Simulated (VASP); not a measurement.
# LaSb (P1) in VASP: single point with PBE

Aim: the single point of LaSb with PBE.

All numbers are computed with VASP 6.6.1; they aren't measurements. Logs are shortened: lines on timing, memory, paths and dates and some standing lists are left out, and cuts for length are marked.

**1. The cell of the first run**

The typed cell holds 2 atoms: a = 4.516 Å, b = 4.460 Å, c = 4.580 Å, α = 57.90°, β = 57.16°, γ = 60.95°.

**2. Single point, PBE, collinear spin**

The input, POSCAR:

```
LaSb
1.0
    0.0477320000      3.3053750000      3.0768780000
    3.2388980000      0.0583980000      3.0662120000
    3.2098310000      3.2656430000      0.0874640000
La Sb
1 1
Direct
    0.0011590000      0.9988700000      0.9682830000
    0.5144160000      0.4697220000      0.4825910000
```

The input, INCAR.step1:

```
SYSTEM = LaSb
PREC = Accurate
ENCUT = 520
EDIFF = 1E-6
ISMEAR = -1
SIGMA = 0.0611
LREAL = .False.
LASPH = .True.
NELM = 150
ALGO = Normal
ISIF = 2
LWAVE = .False.
LCHARG = .True.
ISPIN = 2
MAGMOM = 0.5 0.5
LMAXMIX = 6
GGA = PE
NBANDS = 19
NELECT = 17.0
```

The input, KPOINTS.step1:

```
Automatic mesh
0
Gamma
  5 5 5
  0.5 0 0
```

The input, INCAR.step2:

```
SYSTEM = LaSb
PREC = Accurate
ENCUT = 520
EDIFF = 1E-6
ISMEAR = -5
SIGMA = 0.0611
LREAL = .False.
LASPH = .True.
NELM = 150
ALGO = Normal
ISIF = 2
LWAVE = .False.
LCHARG = .False.
ISPIN = 2
MAGMOM = 0.5 0.5
LORBIT = 11
LMAXMIX = 6
GGA = PE
NBANDS = 19
NEDOS = 1001
ICHARG = 11
NELECT = 17.0
```

The input, KPOINTS.step2:

```
regular mesh
0
Gamma
  8 8 8
  0 0 0
```

Potentials or basis: VASP PAW PBE potentials, release 64 (La, Sb).

The run is started by

```console
> cat potpaw_PBE.64/La/POTCAR potpaw_PBE.64/Sb/POTCAR > POTCAR
> cp INCAR.step1 INCAR
> cp KPOINTS.step1 KPOINTS
> mpirun -np 1 vasp_std > vasp.out
> cp INCAR.step2 INCAR
> cp KPOINTS.step2 KPOINTS
> mpirun -np 1 vasp_std > vasp.out
```

OUTCAR:

```text
SYSTEM = LaSb
   PREC = Accurate
   ENCUT = 520
   EDIFF = 1E-6
   ISMEAR = -5
   LREAL = .False.
   LASPH = .True.
   NELM = 150
   ISIF = 2
   ISPIN = 2
   LORBIT = 11
   GGA = PE
   ICHARG = 11
   NELECT = 17.0

 ion  position               nearest neighbor table
   1  0.001  0.999  0.968-   2 2.98   2 3.08   2 3.15   2 3.17   2 3.25   2 3.35
   2  0.514  0.470  0.483-   1 2.98   1 3.08   1 3.15   1 3.17   1 3.25   1 3.35

  LATTYP: Found a triclinic cell.
 ALAT       =     7.7567333471
 B/A-ratio  =     0.5869272431
 C/A-ratio  =     0.7808580845
 COS(alpha) =     0.0050095105
 COS(beta)  =     0.3831686996
 COS(gamma) =     0.8772311720

  Lattice vectors:

 A1 = (   6.3532650000,  -3.2867090000,  -3.0000800000)
 A2 = (   3.1911660000,  -3.2469770000,  -0.0106660000)
 A3 = (  -0.0767990000,  -0.0981300000,  -6.0556260000)

Analysis of symmetry for initial positions (statically):
=====================================================================
 Subroutine PRICEL returns:
 Original cell was already a primitive cell.

 Routine SETGRP: Setting up the symmetry group for a
 triclinic supercell.

 Subroutine GETGRP returns: Found  1 space group operations
 (whereof  1 operations were pure point group operations)
 out of a pool of  2 trial point group operations.

The static configuration has the point symmetry C_1 .

Analysis of symmetry for dynamics (positions and initial velocities):
=====================================================================
 Subroutine PRICEL returns:
 Original cell was already a primitive cell.

 Routine SETGRP: Setting up the symmetry group for a
 triclinic supercell.

 Subroutine GETGRP returns: Found  1 space group operations
 (whereof  1 operations were pure point group operations)
 out of a pool of  2 trial point group operations.

The dynamic configuration has the point symmetry C_1 .

Analysis of structural, dynamic, and magnetic symmetry:
=====================================================================
 Subroutine PRICEL returns:
 Original cell was already a primitive cell.

 Routine SETGRP: Setting up the symmetry group for a
 triclinic supercell.

 Subroutine GETGRP returns: Found  1 space group operations
 (whereof  1 operations were pure point group operations)
 out of a pool of  2 trial point group operations.

The overall configuration has the point symmetry C_1 .

 Subroutine INISYM returns: Found  1 space group operations
 (whereof  1 operations are pure point group operations),
 and found     1 'primitive' translations

----------------------------------------------------------------------------------------

                                     Primitive cell

  volume of cell :      63.0851

  direct lattice vectors                    reciprocal lattice vectors
     0.047732000  3.305375000  3.076878000    -0.158643463  0.151521174  0.164692286
     3.238898000  0.058398000  3.066212000     0.154693845 -0.156488242  0.165709682
     3.209831000  3.265643000  0.087464000     0.157807307  0.155652134 -0.169659353

  length of vectors
     4.516077995  4.460440181  4.579856898     0.274317268  0.275460440  0.279132636

  position of ions in fractional coordinates (direct lattice)
     0.001159000  0.998870000  0.968283000
     0.514416000  0.469722000  0.482591000

  ion indices of the primitive-cell ions
   primitive index   ion index
                 1           1
                 2           2

----------------------------------------------------------------------------------------

 KPOINTS: regular mesh

Automatic generation of k-mesh.
 Grid dimensions read from file:
 generate k-points for:    8    8    8

 Generating k-lattice:

  Cartesian coordinates                     Fractional coordinates (reciprocal lattice)
    -0.019830433  0.018940147  0.020586536     0.125000000 -0.000000000 -0.000000000
     0.019336731 -0.019561030  0.020713710     0.000000000  0.125000000 -0.000000000
     0.019725913  0.019456517 -0.021207419     0.000000000  0.000000000  0.125000000

  Length of vectors
     0.034289658  0.034432555  0.034891580

  Shift w.r.t. Gamma in fractional coordinates (k-lattice)
     0.000000000  0.000000000  0.000000000

 TETIRR: Found   1536 inequivalent tetrahedra from     3072

 Subroutine IBZKPT returns following result:
 ===========================================

 Found    260 irreducible k-points:

 Following reciprocal coordinates:
            Coordinates               Weight
  0.000000  0.000000  0.000000      1.000000
  0.125000  0.000000 -0.000000      2.000000
  0.250000  0.000000 -0.000000      2.000000
  0.375000  0.000000 -0.000000      2.000000
  0.500000  0.000000 -0.000000      1.000000
  0.000000  0.125000  0.000000      2.000000
[... 16 lines left out ...]
  0.125000  0.375000 -0.000000      2.000000
  0.250000  0.375000 -0.000000      2.000000
 [... further k-points ...]
   k-points           NKPTS =    260   k-points in BZ     NKDIM =    260   number of bands    NBANDS=     19
   number of dos      NEDOS =   1001   number of ions     NIONS =      2
   total plane-waves  NPLWV =  46656
   dimension x,y,z NGX =    36 NGY =   36 NGZ =   36
   dimension x,y,z NGXF=    72 NGYF=   72 NGZF=   72
   ions per type =               1   1
   NGX,Y,Z   is equivalent  to a cutoff of  13.25, 13.42, 13.07 a.u.
   NGXF,Y,Z  is equivalent  to a cutoff of  26.50, 26.84, 26.14 a.u.
 SYSTEM =  LaSb
   PREC   = accura    normal or accurate (medium, high low for compatibility)
   ISTART =      0    job   : 0-new  1-cont  2-samecut
   ICHARG =     11    charge: 1-file 2-atom 10-const
   ISPIN  =      2    spin polarized calculation?
   LNONCOLLINEAR =      F non collinear calculations
   LSORBIT =      F    spin-orbit coupling
   LASPH  =      T    aspherical Exc in radial PAW
   ENCUT  =  520.0 eV  38.22 Ry    6.18 a.u.   8.40  8.29  8.52*2*pi/ulx,y,z
   NELM   =    150;   NELMIN=  2; NELMDL=  0     # of ELM steps
   EDIFF  = 0.1E-05   stopping-criterion for ELM
   LREAL  =      F    real-space projection
[... 7 lines left out ...]
   TEBEG  =    0.0;   TEEND  =   0.0 temperature during run
   PSTRESS=    0.0 pullay stress
   NELECT =      17.0000    total number of electrons
   NUPDOWN=      -1.0000    fix difference up-down
   EMIN   =  10.00;   EMAX   =-10.00  energy-range for DOS
   EFERMI =   0.00;   METHOD = LEGACY
   ISMEAR =    -5;   SIGMA  =   0.06  broadening in eV -4-tet -1-fermi 0-gaus
   EFERMI_NEDOS =   21; number of points for ismear=-14 and -15
   IALGO  =     38    algorithm
   IMIX   =      4    mixing-type and parameters
     AMIX     =   0.40;   BMIX     =  1.00
     AMIX_MAG =   1.60;   BMIX_MAG =  1.00
  volume/ion in A,a.u.               =      31.54       212.86
  Fermi-wavevector in a.u.,A,eV,Ry     =   1.057423  1.998240 15.213266  1.118143
  Thomas-Fermi vector in A             =   2.192695
   LORBIT       =     11    0 simple, 1 ext, 2 COOP (PROOUT), +10 PAW based schemes
   GGA     = PE    functional components
   LHFCALC =     F    Hartree Fock is set to
   AEXX    =    0.0000 exact exchange contribution
   IVDW    =     0    specifies the selected vdW correction
   LEPSILON=     F    determine dielectric tensor
   LRPA    =     F    only Hartree local field effects (RPA)
 spin polarized calculation
 Fermi weights with tetrahedron method with Bloechl corrections
  energy-cutoff  :      520.00
  volume of cell :       63.09
 maximum number of plane-waves:      1716
 NGX is ok and might be reduce to    36

 number of electron      17.0000000 magnetization      -0.0000486

 Free energy of the ion-electron system (eV)
  ---------------------------------------------------
  ext. energy  EPLUGINS =         0.00000000
  ---------------------------------------------------
  free energy    TOTEN  =        -2.97748211 eV

  energy without entropy =       -2.97748211  energy(sigma->0) =       -2.97748211

 E-fermi :   8.7777     XC(G=0): -10.0519

 val. band max:        8.8763991918   @ k =   0.2500   0.1250   0.1250
 cond. band min:       8.6811971636   @ k =   0.1250   0.0000  -0.0000
 fundamental gap:     -0.1952020282
 Fermi energy:         8.7777041162

 spin component 1

 k-point     1 :       0.0000    0.0000    0.0000
  band No.  band energies     occupation
      1     -24.5261      1.00000
      2      -8.3020      1.00000
      3      -8.2318      1.00000
      4      -8.2248      1.00000
      5      -1.9440      1.00000
      6       7.4048      1.00000
[... 11 lines left out ...]
     18      11.3987      0.00000
     19      11.4341      0.00000

 k-point     2 :       0.1250    0.0000   -0.0000
  band No.  band energies     occupation
      1     -24.5215      1.00000
      2      -8.3608      1.00000
      3      -8.2608      1.00000
      4      -8.2303      1.00000
      5      -1.7273      1.00000
      6       6.5856      1.00000
[... 11 lines left out ...]
     18      11.2752      0.00000
     19      11.6732      0.00000

 k-point     3 :       0.2500    0.0000   -0.0000
  band No.  band energies     occupation
      1     -24.5104      1.00000
      2      -8.5513      1.00000
      3      -8.2693      1.00000
      4      -8.2420      1.00000
      5      -1.1759      1.00000
      6       5.2748      1.00000
[... 434 lines left out ...]
      1     -24.4983      1.00000
      2      -8.6773      1.00000
      3      -8.3072      1.00000
      4      -8.2781      1.00000
      5      -0.6808      1.00000
      6       4.4834      1.00000
[... 11 lines left out ...]
     18      11.5166      0.00000
     19      13.0253      0.00000

 k-point    24 :       0.2500    0.3750   -0.0000
  band No.  band energies     occupation
      1     -24.4922      1.00000
      2      -8.6327      1.00000
      3      -8.3525      1.00000
      4      -8.3462      1.00000
      5      -0.9074      1.00000
      6       4.8832      1.00000
[... 11 lines left out ...]
     18      11.8259      0.00000
     19      12.3944      0.00000

 [... further k-points ...]

 spin component 2

 k-point     1 :       0.0000    0.0000    0.0000
  band No.  band energies     occupation
      1     -24.5259      1.00000
      2      -8.3020      1.00000
      3      -8.2318      1.00000
      4      -8.2249      1.00000
      5      -1.9440      1.00000
      6       7.4048      1.00000
[... 11 lines left out ...]
     18      11.3991      0.00000
     19      11.4963      0.00000

 k-point     2 :       0.1250    0.0000   -0.0000
  band No.  band energies     occupation
      1     -24.5213      1.00000
      2      -8.3609      1.00000
      3      -8.2608      1.00000
      4      -8.2303      1.00000
      5      -1.7272      1.00000
      6       6.5856      1.00000
[... 11 lines left out ...]
     18      11.2755      0.00000
     19      11.6725      0.00000

 k-point     3 :       0.2500    0.0000   -0.0000
  band No.  band energies     occupation
      1     -24.5102      1.00000
      2      -8.5513      1.00000
      3      -8.2693      1.00000
      4      -8.2420      1.00000
      5      -1.1758      1.00000
      6       5.2748      1.00000
[... 434 lines left out ...]
      1     -24.4981      1.00000
      2      -8.6774      1.00000
      3      -8.3072      1.00000
      4      -8.2781      1.00000
      5      -0.6808      1.00000
      6       4.4834      1.00000
[... 11 lines left out ...]
     18      11.5168      0.00000
     19      12.9617      0.00000

 k-point    24 :       0.2500    0.3750   -0.0000
  band No.  band energies     occupation
      1     -24.4920      1.00000
      2      -8.6327      1.00000
      3      -8.3525      1.00000
      4      -8.3462      1.00000
      5      -0.9073      1.00000
      6       4.8832      1.00000
[... 11 lines left out ...]
     18      11.8248      0.00000
     19      12.3521      0.00000

 [... further k-points ...]

------------------------ aborting loop because EDIFF is reached ----------------------------------------

  FORCE on cell =-STRESS in cart. coord.  units (eV):
  Direction    XX          YY          ZZ          XY          YZ          ZX
  --------------------------------------------------------------------------------------
  -------------------------------------------------------------------------------------
  Total       11.5758140     10.9228790     16.4343434      0.0192837     -0.0741774     -0.0835142
  in kB      293.9916599    277.4090286    417.3840305      0.4897500     -1.8838874     -2.1210154
  external PRESSURE =     329.5949064 kB  Pullay stress =       0.0000000 kB

 VOLUME and BASIS-vectors are now :
 -----------------------------------------------------------------------------
  energy-cutoff  :      520.00
  volume of cell :       63.09
      direct lattice vectors                 reciprocal lattice vectors
     0.047732000  3.305375000  3.076878000    -0.158643463  0.151521174  0.164692286
     3.238898000  0.058398000  3.066212000     0.154693845 -0.156488242  0.165709682
     3.209831000  3.265643000  0.087464000     0.157807307  0.155652134 -0.169659353

 POSITION                                       TOTAL-FORCE (eV/Angst)
 -----------------------------------------------------------------------------------
      6.34332      3.22423      3.15100        -0.263389      0.379226     -0.493578
      3.09497      3.30374      3.06527         0.263389     -0.379226      0.493578
 -----------------------------------------------------------------------------------
    total drift:                               -0.000747     -0.000811     -0.000677

  FREE ENERGIE OF THE ION-ELECTRON SYSTEM (eV)
  ---------------------------------------------------
  free  energy   TOTEN  =        -2.9774821143 eV

  energy  without entropy=       -2.9774821143  energy(sigma->0) =       -2.97748211

 total charge

# of ion       s       p       d       f       tot
--------------------------------------------------
    1        2.021   5.642   0.978   0.200   8.841
    2        1.136   1.542   0.034   0.000   2.712
--------------------------------------------------
tot          3.157   7.183   1.012   0.200  11.553

 magnetization (x)

# of ion       s       p       d       f       tot
--------------------------------------------------
    1        0.000   0.000  -0.000   0.000   0.000
    2        0.000   0.000   0.000   0.000   0.000
--------------------------------------------------
tot          0.000   0.000  -0.000   0.000   0.000
```

It took 7 min on 1 thread of Intel Xeon Platinum 8488C (Sapphire Rapids), shared host; peak memory 0.66 GiB.

Results:

| Property | Result |
| --- | --- |
| Net moment | 0.00 μB per cell |
| Valence electrons inside the program's atomic spheres | La 8.84; Sb 2.71 |

Caveat: the cell carries a net charge on a neutralising background, which shifts energy and pressure; the cell is charged against a uniform background, so pressure and absolute levels hang on convention; spin-orbit coupling is left out, which moves the levels of the heavy elements.
